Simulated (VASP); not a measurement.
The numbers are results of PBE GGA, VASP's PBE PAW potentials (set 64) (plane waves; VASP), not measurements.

Input for VASP

KPOINTS:
```
kpoints
0
gamma
  9 9 9
```

### POSCAR
```
BAs
1.0
  0.0000000000   2.4399082164   2.4399082164
  2.4399082164   0.0000000000   2.4399082164
  2.4399082164   2.4399082164   0.0000000000
B As
1 1
Cartesian
  0.0000000000   0.0000000000   0.0000000000
  1.2199541082   1.2199541082   1.2199541082
```

INCAR:
```
SYSTEM = BAs
PREC = Accurate; ENCUT = 520; LREAL = .FALSE.
LASPH = .TRUE.
EDIFF = 1E-8; NELM = 100; ALGO = Normal
LMAXMIX = 4
ISMEAR = 0; SIGMA = 0.01
GGA = PE
LWAVE = .FALSE.; LCHARG = .FALSE.
LEPSILON = .TRUE.
```

POTCAR, in this order: B As (PBE.64 set). Program: vasp_std.

The run wrote:

OUTCAR:
```


 HEAD OF MICROSCOPIC STATIC DIELECTRIC TENSOR (INDEPENDENT PARTICLE, excluding Hartree and local field effects)
 ------------------------------------------------------
          10.640083     0.000000    -0.000000
           0.000000    10.640083     0.000000
           0.000000     0.000000    10.640083
 ------------------------------------------------------

 MACROSCOPIC STATIC DIELECTRIC TENSOR (including local field effects in DFT)
 ------------------------------------------------------
          10.324085     0.000000    -0.000000
          -0.000000    10.324085     0.000000
          -0.000000    -0.000000    10.324085
 ------------------------------------------------------

 PIEZOELECTRIC TENSOR (including local field effects)  for field in x, y, z        (e  Angst)
          XX          YY          ZZ          XY          YZ          ZX
  --------------------------------------------------------------------------------
  x     0.00000     0.00000    -0.00000     0.00000     0.01592     0.00000
  y     0.00000    -0.00000     0.00000     0.00000     0.00000     0.01592
  z     0.00000    -0.00000     0.00000     0.01592     0.00000     0.00000

 PIEZOELECTRIC TENSOR (including local field effects)  for field in x, y, z        (C/m^2)
          XX          YY          ZZ          XY          YZ          ZX
  --------------------------------------------------------------------------------
  x     0.00000     0.00000    -0.00000     0.00000     0.00878     0.00000
  y     0.00000    -0.00000     0.00000     0.00000     0.00000     0.00878
  z     0.00000    -0.00000     0.00000     0.00878     0.00000     0.00000

 BORN EFFECTIVE CHARGES (including local field effects) (in |e|, cummulative output)
 ---------------------------------------------------------------------------------
 ion    1
    1    -0.33758    -0.00000    -0.00000
    2    -0.00000    -0.33758     0.00000
    3     0.00000    -0.00000    -0.33758
 ion    2
    1     0.33758     0.00000     0.00000
    2     0.00000     0.33758     0.00000
    3    -0.00000     0.00000     0.33758
```
(Selected blocks of OUTCAR.)

### OUTCAR
```
 val. band max:        5.4402292314   @ k =   0.0000   0.0000   0.0000

 cond. band min:       6.7338320962   @ k =   0.4444   0.4444   0.0000


 Fermi energy:         5.4820669561

 k-point     1 :       0.0000    0.0000    0.0000
  band No.  band energies     occupation
      1      -9.3945      2.00000
      2       5.4402      2.00000
      3       5.4402      2.00000
      4       5.4402      2.00000
      5       8.6392      0.00000
      6       8.6392      0.00000
      7       8.6392      0.00000
      8       9.3305      0.00000

 k-point     2 :       0.1111    0.0000    0.0000
  band No.  band energies     occupation
      1      -9.2038      2.00000
      2       3.8372      2.00000
      3       5.1051      2.00000
      4       5.1051      2.00000
      5       8.6039      0.00000
      6       9.0828      0.00000
      7       9.0828      0.00000
      8      10.5627      0.00000

 k-point     3 :       0.2222    0.0000    0.0000
  band No.  band energies     occupation
      1      -8.6459      2.00000
      2       1.3109      2.00000
      3       4.5038      2.00000
      4       4.5038      2.00000
      5       8.2592      0.00000
      6       9.8200      0.00000
      7       9.8200      0.00000
      8      12.4650      0.00000

 k-point     4 :       0.3333    0.0000    0.0000
  band No.  band energies     occupation
      1      -7.7887      2.00000
      2      -1.0046      2.00000
      3       4.0168      2.00000
      4       4.0168      2.00000
      5       7.9532      0.00000
      6      10.1532      0.00000
      7      10.1532      0.00000
      8      13.8188      0.00000

 k-point     5 :       0.4444    0.0000    0.0000
  band No.  band energies     occupation
      1      -6.9172      2.00000
      2      -2.6324      2.00000
      3       3.7592      2.00000
      4       3.7592      2.00000
      5       7.7898      0.00000
      6      10.1537      0.00000
      7      10.1537      0.00000
...
```

The compound is BAs in the zinc blende structure. This cell is one point of a volume scan, at 1.04 of the reference volume.
